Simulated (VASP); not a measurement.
# Sound and unsound inputs on TePd

Aim: change the input of a sound run on TePd piece by piece and see what each change does. All runs use r2SCAN. The start is a cell from a database of measured crystal structures.

Program: VASP 6.6.1. Level of theory: r2SCAN; plane waves and PAW (Te, Pd). Results are calculated unless marked as measured.

### 1. The structure

It takes space group P6_3/mmc (No. 194, hexagonal). The conventional cell has a = 4.152 Å, b = 4.152 Å, c = 5.672 Å, α = 90.00°, β = 90.00°, γ = 120.00°. Nearest to Te lie 6 Pd at 2.79 Å. Pd has 6 Te at 2.79 Å and 2 Pd at 2.84 Å nearest. Farther neighbours and most contacts between anions are not listed.

Structure file:

```cif
data_structure
_symmetry_space_group_name_H-M 'P 1'
_symmetry_Int_Tables_number 1
_cell_length_a 4.1521
_cell_length_b 4.1521
_cell_length_c 5.6719
_cell_angle_alpha 90.000
_cell_angle_beta 90.000
_cell_angle_gamma 120.000
_cell_volume 84.68
loop_
_atom_site_label
_atom_site_type_symbol
_atom_site_fract_x
_atom_site_fract_y
_atom_site_fract_z
_atom_site_occupancy
Te1 Te 0.33333 0.66667 0.25000 1
Te2 Te 0.66667 0.33333 0.75000 1
Pd3 Pd 0.00000 0.00000 0.00000 1
Pd4 Pd 0.00000 0.00000 0.50000 1
```

### 2. Reference run

A single point writes out density, ELF and potential. r2SCAN adds the kinetic-energy density, costs more than a GGA and is run with LASPH.

INCAR

```
SYSTEM = TePd
PREC = Accurate
ENCUT = 400
EDIFF = 1E-06
NELM = 100
ISMEAR = -1
SIGMA = 0.05
LREAL = .FALSE.
ALGO = Normal
METAGGA = R2SCAN
LASPH = .TRUE.
NBANDS = 22
LORBIT = 11
LWAVE = .FALSE.
LCHARG = .TRUE.
ISIF = 2
LELF = .TRUE.
LVHAR = .TRUE.
```

POSCAR

```
TePd
1.0
    4.1521000000      0.0000000000      0.0000000000
   -2.0760500000      3.5958240791      0.0000000000
    0.0000000000      0.0000000000      5.6719000000
Te Pd
2 2
Direct
    0.3333333333      0.6666666667      0.2500000000
    0.6666666667      0.3333333333      0.7500000000
    0.0000000000      0.0000000000      0.0000000000
    0.0000000000      0.0000000000      0.5000000000
```

KPOINTS

```
Automatic mesh
0
Gamma
7 7 5
0 0 0
```

Potentials, in the order of the species: Te and Pd (PBE family, release 64).

Launch:

```bash
mpirun -np 4 vasp_std
```

The log of the run:

```text
[banner, memory and clock lines left out]
running    4 mpi-ranks, on    1 nodes
 distrk:  each k-point on    4 cores,    1 groups
 distr:  one band on    1 cores,    4 groups

 POSCAR found type information on POSCAR TePd
 POSCAR found :  2 types and       4 ions
|                                                                             |
|               ----> ADVICE to this user running VASP <----                  |
|                                                                             |
|     You enforced a specific xc type in the INCAR file but a different       |
|     [... a line on the potential file left out ...]
|     I HOPE YOU KNOW WHAT YOU ARE DOING!                                     |
|                                                                             |

 LDA part: xc-table for (None), standard interpolation
|                                                                             |
|           W    W    AA    RRRRR   N    N  II  N    N   GGGG   !!!           |
|           W    W   A  A   R    R  NN   N  II  NN   N  G    G  !!!           |
|           W    W  A    A  R    R  N N  N  II  N N  N  G       !!!           |
|           W WW W  AAAAAA  RRRRR   N  N N  II  N  N N  G  GGG   !            |
|           WW  WW  A    A  R   R   N   NN  II  N   NN  G    G                |
|           W    W  A    A  R    R  N    N  II  N    N   GGGG   !!!           |
|                                                                             |
|     The number of bands has been changed from the values supplied in        |
|     The orbitals not found in the WAVECAR file will be initialized with     |
|     random numbers, which is usually adequate. For correlated               |
|     calculations, however, you should redo the groundstate calculation.     |
|     I found NBANDS = 22. Now, NBANDS = 24.                                  |
|                                                                             |

 POSCAR, INCAR and KPOINTS ok, starting setup
 FFT: planning ... GRIDC
 FFT: planning ... GRID_SOFT
 FFT: planning ... GRID
 WAVECAR not read
 entering main loop
       N       E                     dE             d eps       ncg     rms          rms(c)
DAV:   1     0.617040738641E+02    0.61704E+02   -0.12095E+04  1160   0.976E+02
DAV:   2    -0.100448997916E+03   -0.16215E+03   -0.15123E+03  1392   0.222E+02
DAV:   3    -0.105848941517E+03   -0.53999E+01   -0.53313E+01  1400   0.412E+01
DAV:   4    -0.105921535889E+03   -0.72594E-01   -0.72570E-01  1416   0.508E+00
DAV:   5    -0.105923634635E+03   -0.20987E-02   -0.20987E-02  1488   0.853E-01    0.151E+01
DAV:   6    -0.982881274766E+02    0.76355E+01   -0.43480E+00  1200   0.178E+01    0.931E+00
DAV:   7    -0.981766554746E+02    0.11147E+00   -0.79029E-01  1208   0.947E+00    0.450E+00
DAV:   8    -0.981650353322E+02    0.11620E-01   -0.68577E-02  1240   0.201E+00    0.116E+00
DAV:   9    -0.981510757461E+02    0.13960E-01   -0.34921E-02  1248   0.181E+00    0.219E-01
DAV:  10    -0.981518402779E+02   -0.76453E-03   -0.41523E-03  1400   0.351E-01    0.196E-01
DAV:  11    -0.981519760467E+02   -0.13577E-03   -0.25301E-04  1384   0.152E-01    0.112E-01
DAV:  12    -0.981518762402E+02    0.99806E-04   -0.24118E-04  1248   0.162E-01    0.322E-02
DAV:  13    -0.981518811052E+02   -0.48650E-05   -0.22396E-05  1328   0.256E-02    0.328E-02
DAV:  14    -0.981518818872E+02   -0.78197E-06   -0.78098E-07   888   0.503E-03
   1 F= -.98151882E+02 E0= -.98143228E+02  d E =-.173087E-01
```

The job ended after 30 s (4 MPI ranks of AMD EPYC 9R14 (Zen 4), shared host; peak memory 0.45 GiB; 1.8 min of CPU time).

Lines that name or quote the potential files are left out of all logs, and their timing lines are given in words.

OUTCAR, selected parts (step 2):

```text
ion  position               nearest neighbor table
   1  0.333  0.667  0.250-   3 2.79   4 2.79   3 2.79   4 2.79   3 2.79   4 2.79
   2  0.667  0.333  0.750-   3 2.79   4 2.79   3 2.79   4 2.79   3 2.79   4 2.79
   3  0.000  0.000  0.000-   1 2.79   2 2.79   2 2.79   1 2.79   2 2.79   1 2.79   4 2.84   4 2.84

  LATTYP: Found a hexagonal cell.
 ALAT       =     4.1521000000
 C/A-ratio  =     1.3660316466

 Subroutine GETGRP returns: Found 24 space group operations
 (whereof 12 operations were pure point group operations)

The static configuration has the point symmetry D_3d.
 The point group associated with its full space group is D_6h.

 Found     24 irreducible k-points:

   k-points           NKPTS =     24   k-points in BZ     NKDIM =     24   number of bands    NBANDS=     24

   dimension x,y,z NGX =    28 NGY =   28 NGZ =   40
   dimension x,y,z NGXF=    56 NGYF=   56 NGZF=   80

   ENCUT  =  400.0 eV  29.40 Ry    5.42 a.u.   6.77  6.77  9.25*2*pi/ulx,y,z

   NELECT =      32.0000    total number of electrons

 k-points in reciprocal lattice and weights: Automatic mesh
   0.00000000  0.00000000  0.00000000       0.004
   0.14285714  0.00000000  0.00000000       0.024
   0.28571429  0.00000000  0.00000000       0.024
   0.42857143 -0.00000000  0.00000000       0.024
   0.14285714  0.14285714  0.00000000       0.024
   0.28571429  0.14285714  0.00000000       0.049
   0.42857143  0.14285714  0.00000000       0.024
   0.28571429  0.28571429  0.00000000       0.024
   0.00000000  0.00000000  0.20000000       0.008
[...]
0.42857143  0.14285714  0.40000000       0.049
   0.28571429  0.28571429  0.40000000       0.049

 average (electrostatic) potential at core
       1 -91.0404       2 -91.0404       3 -76.6407       4 -76.6407

 E-fermi :   9.1854

 k-point     1 :       0.0000    0.0000    0.0000
  band No.  band energies     occupation
    ...
     11       6.8222      2.00000
     12       6.8222      2.00000
     13       7.9091      2.00000
     14       7.9091      2.00000
     15       8.7629      1.99957
     16       9.5633      0.00104
     17      10.9558      0.00000
     18      10.9558      0.00000
     19      11.8529      0.00000
     20      13.0696      0.00000
    ...

 k-point     2 :       0.1429    0.0000    0.0000
  band No.  band energies     occupation
    ...
     11       6.7786      2.00000
     12       6.8214      2.00000
     13       7.0777      2.00000
     14       7.7100      2.00000
     15       8.6349      1.99997
     16       9.8621      0.00000
     17       9.9190      0.00000
     18      10.8750      0.00000
     19      12.9173      0.00000
     20      14.0768      0.00000
    ...

 k-point     3 :       0.2857    0.0000    0.0000
  band No.  band energies     occupation
    ...
     12       6.7146      2.00000
     13       6.8221      2.00000
     14       7.0270      2.00000
     15       8.1065      2.00000
     16       8.6356      1.99997
     17      10.1115      0.00000
     18      11.0769      0.00000
     19      13.1277      0.00000
     20      14.5048      0.00000
     21      14.6618      0.00000
    ...

  Total        1.5239830      1.5239830      1.7263948      0.0000000      0.0000000      0.0000000
  in kB       28.8334033     28.8334033     32.6629868      0.0000000      0.0000000      0.0000000
  external PRESSURE =      30.1099311 kB  Pullay stress =       0.0000000 kB

  energy-cutoff  :      400.00
  volume of cell :       84.68
      direct lattice vectors                 reciprocal lattice vectors
     4.152100000  0.000000000  0.000000000     0.240841984  0.139050184  0.000000000
    -2.076050000  3.595824079  0.000000000     0.000000000  0.278100368  0.000000000
     0.000000000  0.000000000  5.671900000     0.000000000  0.000000000  0.176307763

 POSITION                                       TOTAL-FORCE (eV/Angst)
 -----------------------------------------------------------------------------------
     -0.00000      2.39722      1.41797        -0.000000     -0.000000      0.000000
      2.07605      1.19861      4.25392         0.000000      0.000000      0.000000
      0.00000      0.00000      0.00000         0.000000     -0.000000      0.000000
      0.00000      0.00000      2.83595         0.000000     -0.000000      0.000000
 -----------------------------------------------------------------------------------
    total drift:                               -0.000000      0.000000     -0.000000

  FREE ENERGIE OF THE ION-ELECTRON SYSTEM (eV)
  ---------------------------------------------------
  free  energy   TOTEN  =       -98.1518818872 eV

  energy  without entropy=      -98.1345731598  energy(sigma->0) =      -98.14322752

 total charge
# of ion       s       p       d       tot
------------------------------------------
    1        1.405   1.879   0.078   3.362
    2        1.405   1.879   0.078   3.362
    3        0.441   0.461   8.616   9.518
    4        0.441   0.461   8.616   9.518
--------------------------------------------------
tot          3.693   4.681  17.387  25.762

[... 3 further parts left out ...]
```

The k-mesh is coarse for a metal. The PAW data sets were made with PBE, which is usual practice but a small mismatch for other functionals. At this level the cell is under a pressure of 3.0 GPa, so at these settings it is away from equilibrium.

Numbers from this step:

```yaml
electronic_steps: 14
electrons: 32
bands: 24
irreducible_k_points: 24
symmetry_operations: 24
free_energy_toten: -98.1519 eV
energy_at_zero_smearing: -98.1432 eV
fermi_energy: 9.185 eV
pressure: 3.011 GPa
metallic: yes
```

ELF in the ac plane at fractional y = 0.000, with atoms of Pd within 0.2 Å of it. It is the smooth field of the valence electrons, not physical close to the nuclei.

Ten even steps from '0' (0.00) to '9' (0.68), each cell a mean:
```
00233333333310
01333455543321
33334688763333
33236899975323
22346899985322
33235899974323
33334678753333
01333455443321
00233222223310
00233222223300
00233344333310
22334577653332
33335799874333
22336899985322
22236899985322
33335788864333
22333566653332
00233333333310
00233222223300
```
Columns run along a (4.2 Å), rows up along c (5.7 Å). Atoms in or near the plane, at fractional coordinates: Pd at (0.00, 0.00), Pd at (0.00, 0.50).

Electrostatic potential energy in the ac plane at fractional y = 0.000, with atoms of Pd within 0.2 Å of it. With pseudopotentials it is smooth inside the atoms' cores, unlike the true potential.

Ten even steps from '0' (-66 eV) to '9' (2 eV), each cell a mean:
```
00379999999620
12589999999842
66899999999986
99999999999999
99999999999999
89999999999999
56899999999975
12589999999742
00379999999620
00379999999610
01489999999731
34799999999864
78999999999998
99999999999999
99999999999999
77999999999987
34799999999853
01479999999620
00379999999610
```
Columns run along a (4.2 Å; values clipped at the 3rd and 97th percentile), rows up along c (5.7 Å). Atoms in or near the plane, at fractional coordinates: Pd at (0.00, 0.00), Pd at (0.00, 0.50).

Valence density in the ac plane at fractional y = 0.000, with atoms of Pd within 0.2 Å of it. It is the smooth field of the valence electrons, not physical close to the nuclei.

Ten even steps from '_' (0.1 e/Å³) to '@' (5.9 e/Å³), each cell a mean:
```
%%**::________________..==##
==--..__________________::==
....______________________..
____________________________
____________________________
____________________________
::..____________________....
++--..__________________::==
@@**--..______________..==##
@@##--..______________..==%%
**++::________________..--++
::::____________________..::
____________________________
____________________________
____________________________
..__________________________
--::..__________________..::
##++::________________..--**
@@##--..______________..==%%
```
Columns run along a (4.2 Å), rows up along c (5.7 Å). Atoms in or near the plane, at fractional coordinates: Pd at (0.00, 0.00), Pd at (0.00, 0.50).

The pressure is 3.01 GPa and the largest force 0.000 eV/Å, so the cell is not at a minimum at these settings.

### 3. Total energy, forces and stress (r2SCAN), changed input

A single point gives energy, forces and stress at these settings. Some settings are moved from the usual, to see what they do.

INCAR

```
SYSTEM = TePd
PREC = Accurate
ENCUT = 400
EDIFF = 1E-06
NELM = 100
ISMEAR = -1
SIGMA = 0.05
LREAL = .FALSE.
ALGO = Fast
METAGGA = R2SCAN
LASPH = .FALSE.
NBANDS = 22
LORBIT = 11
LWAVE = .FALSE.
LCHARG = .FALSE.
KPAR = 4
ISIF = 2
```

POSCAR is that of step 2.

KPOINTS is that of step 2.

Launch:

```bash
mpirun -np 4 vasp_std
```

The log of the run:

```text
[banner, memory and clock lines left out]
running    4 mpi-ranks, on    1 nodes
 distrk:  each k-point on    1 cores,    4 groups
 distr:  one band on    1 cores,    1 groups

 POSCAR found type information on POSCAR TePd
 POSCAR found :  2 types and       4 ions
 [... a notice as in an earlier step ...]

 LDA part: xc-table for (None), standard interpolation
 POSCAR, INCAR and KPOINTS ok, starting setup
 FFT: planning ... GRIDC
 FFT: planning ... GRID_SOFT
 FFT: planning ... GRID
 WAVECAR not read
 entering main loop
       N       E                     dE             d eps       ncg     rms          rms(c)
DAV:   1     0.684723611550E+02    0.68472E+02   -0.12286E+04  1056   0.106E+03
DAV:   2    -0.996218210481E+02   -0.16809E+03   -0.15738E+03  1224   0.238E+02
DAV:   3    -0.105838062191E+03   -0.62162E+01   -0.61080E+01  1270   0.468E+01
DAV:   4    -0.105921453849E+03   -0.83392E-01   -0.83359E-01  1250   0.586E+00
DAV:   5    -0.105923632922E+03   -0.21791E-02   -0.21790E-02  1284   0.943E-01    0.151E+01
RMM:   6    -0.982544846150E+02    0.76691E+01   -0.44774E+00  1056   0.163E+01    0.941E+00
RMM:   7    -0.981558393829E+02    0.98645E-01   -0.69546E-01  1058   0.530E+00    0.467E+00
RMM:   8    -0.981466684325E+02    0.91710E-02   -0.46123E-02  1088   0.152E+00    0.797E-01
RMM:   9    -0.981339108124E+02    0.12758E-01   -0.55527E-02  1092   0.155E+00    0.280E-01
RMM:  10    -0.981340476547E+02   -0.13684E-03   -0.38338E-03  1190   0.402E-01    0.215E-01
RMM:  11    -0.981341607582E+02   -0.11310E-03   -0.72659E-04  1254   0.131E-01    0.220E-01
RMM:  12    -0.981342481556E+02   -0.87397E-04   -0.18017E-04  1214   0.611E-02    0.303E-01
RMM:  13    -0.981341440556E+02    0.10410E-03   -0.13250E-03  1449   0.236E-01    0.152E-01
RMM:  14    -0.981341369866E+02    0.70690E-05   -0.20069E-05  1150   0.322E-02    0.108E-01
RMM:  15    -0.981341238946E+02    0.13092E-04   -0.17563E-05  1129   0.309E-02    0.299E-02
RMM:  16    -0.981341203738E+02    0.35208E-05   -0.24952E-05  1073   0.320E-02    0.274E-02
RMM:  17    -0.981341198398E+02    0.53394E-06   -0.19582E-06   673   0.101E-02
   1 F= -.98134120E+02 E0= -.98125361E+02  d E =-.175177E-01
```

It took 41 s on 4 MPI ranks; peak memory 0.67 GiB; 2.4 min of CPU time.

From OUTCAR (step 3):

```text
 Found     24 irreducible k-points:

   k-points           NKPTS =     24   k-points in BZ     NKDIM =     24   number of bands    NBANDS=     22

   NELECT =      32.0000    total number of electrons

 E-fermi :   9.1749

 k-point     1 :       0.0000    0.0000    0.0000
  band No.  band energies     occupation
    ...
     11       6.8310      2.00000
     12       6.8310      2.00000
     13       7.9070      2.00000
     14       7.9070      2.00000
     15       8.7779      1.99929
     16       9.5597      0.00091
     17      10.9411      0.00000
     18      10.9411      0.00000
     19      11.8534      0.00000
     20      13.0741      0.00000
    ...

 k-point     2 :       0.1429    0.0000    0.0000
  band No.  band energies     occupation
    ...
     11       6.7920      2.00000
     12       6.8312      2.00000
     13       7.0844      2.00000
     14       7.7122      2.00000
     15       8.6501      1.99994
     16       9.8555      0.00000
     17       9.9058      0.00000
     18      10.8588      0.00000
     19      12.9158      0.00000
     20      14.0816      0.00000
    ...

  Total        1.5225026      1.5225026      1.6775471      0.0000000      0.0000000     -0.0000000
  in kB       28.8053943     28.8053943     31.7388006      0.0000000      0.0000000     -0.0000000
  external PRESSURE =      29.7831964 kB  Pullay stress =       0.0000000 kB

 POSITION                                       TOTAL-FORCE (eV/Angst)
 -----------------------------------------------------------------------------------
     -0.00000      2.39722      1.41797        -0.000000      0.000000      0.000000
      2.07605      1.19861      4.25392         0.000000     -0.000000      0.000000
      0.00000      0.00000      0.00000         0.000000      0.000000      0.000000
      0.00000      0.00000      2.83595         0.000000      0.000000      0.000000
 -----------------------------------------------------------------------------------
    total drift:                               -0.000000      0.000000     -0.000000

  FREE ENERGIE OF THE ION-ELECTRON SYSTEM (eV)
  ---------------------------------------------------
  free  energy   TOTEN  =       -98.1341198398 eV

  energy  without entropy=      -98.1166021333  energy(sigma->0) =      -98.12536099

 total charge
# of ion       s       p       d       tot
------------------------------------------
    1        1.406   1.878   0.078   3.361
    2        1.406   1.878   0.078   3.361
    3        0.442   0.461   8.618   9.520
    4        0.442   0.461   8.618   9.520
--------------------------------------------------
tot          3.695   4.678  17.391  25.763

[... 8 parts as in an earlier step ...]

[... 5 further parts left out ...]
```

LASPH = .FALSE. is the default, so this changes nothing. ALGO acts on the way to self-consistency or on speed; a fully converged result doesn't depend on them, though slow mixing can meet EDIFF with the stress still off.

This step gave:

| Property | Result |
| --- | --- |
| electronic steps | 17 |
| bands | 22 |
| free energy (TOTEN) | -98.1341 eV |
| energy at zero smearing | -98.1254 eV |
| Fermi energy | 9.175 eV |
| pressure | 2.978 GPa |

Against the reference run the energy at zero smearing moves by +4.47 meV an atom and the pressure by -0.03 GPa.

(Part 1 of 3 ends here.)

[Lines on the potential files, build, host, timing and source positions are cut from VASP's logs without a mark.]

[Logs are printed without paths, hosts, clocks, repeated set-up lines and the standing remarks that a program may print on its own settings, such as how far it seeks lower states.]

[Hosts, paths, dates, database ids (printed as entryN), source tags and the programs' standing remarks are cut or masked in the printed files.]

[A measured line is paired with the nearest computed mode of its activity, which favours agreement.]

[In band tables of VASP the shares of atoms and orbitals are scaled to a sum of 1 inside the atoms' spheres.]
